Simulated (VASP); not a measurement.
An input for Quantum ESPRESSO's pw.x (written as the equivalent of a VASP run, and not itself run):

```
&CONTROL
  calculation = 'relax'
  pseudo_dir = './pseudo'
  outdir = './out'
  tprnfor = .true.
  tstress = .true.
  nstep = 30
  forc_conv_thr = 0.00039
/
&SYSTEM
  ibrav = 0
  nat = 3
  ntyp = 2
  ecutwfc = 80
  occupations = 'smearing'
  smearing = 'methfessel-paxton'
  degauss = 0.00735
  input_dft = 'pbe'
/
&ELECTRONS
  conv_thr = 7.3e-09
  electron_maxstep = 100
/
&IONS
/
ATOMIC_SPECIES
  Si 28.085 Si.upf
  Mo 95.950 Mo.upf
CELL_PARAMETERS angstrom
    -1.6081683    1.5840458    3.8749021
     1.6081683   -1.5840458    3.8749021
     1.6081683    1.5840458   -3.8749021
ATOMIC_POSITIONS crystal
  Si   0.6649020  0.6649020  0.0000000
  Si   0.3350980  0.3350980  0.0000000
  Mo   0.0000000  0.0000000  0.0000000
K_POINTS automatic
  12 12 12 0 0 0
```

**Question.** Translate this input to VASP (INCAR, KPOINTS, POSCAR, choice of POTCAR).

**Answer.** One answer among several that fit: 
**INCAR**
```
ALGO  =  Normal
EDIFF  =  1E-7
EDIFFG  =  -0.01
ENCUT  =  480
GGA  =  PE
IBRION  =  2
ISIF  =  2
ISMEAR  =  1
LASPH  =  T
LCHARG  =  F
LMAXMIX  =  4
LREAL  =  F
LWAVE  =  F
NELM  =  100
NSW  =  30
PREC  =  Accurate
SIGMA  =  0.1
SYSTEM  =  MoSi2
```

### KPOINTS
```
Automatic mesh
0
Gamma
12 12 12
0 0 0
```

POSCAR:
```
MoSi2
1.0
 -1.6081683245   1.5840457996   3.8749020769
  1.6081683245  -1.5840457996   3.8749020769
  1.6081683245   1.5840457996  -3.8749020769
Si Mo
2 1
Direct
  0.6649019934   0.6649019934   0.0000000000
  0.3350980066   0.3350980066   0.0000000000
  0.0000000000   0.0000000000   0.0000000000
```

POTCAR, in this order: Si Mo_sv (PBE.64 set). Program: vasp_std.

Limits of the translation: the potentials are each code's own (VASP's PAW set, PseudoDojo norm-conserving files in pw.x), so ENCUT and ecutwfc are chosen apart and not converted; conv_thr bounds pw.x's estimated SCF error, while EDIFF bounds the energy change between steps; forc_conv_thr acts on force components and is met together with etot_conv_thr.

The compound is MoSi2 in the MoSi2 type structure. This cell was strained or had an atom moved on purpose. Symmetry was kept, so distortions that lower it aren't found.
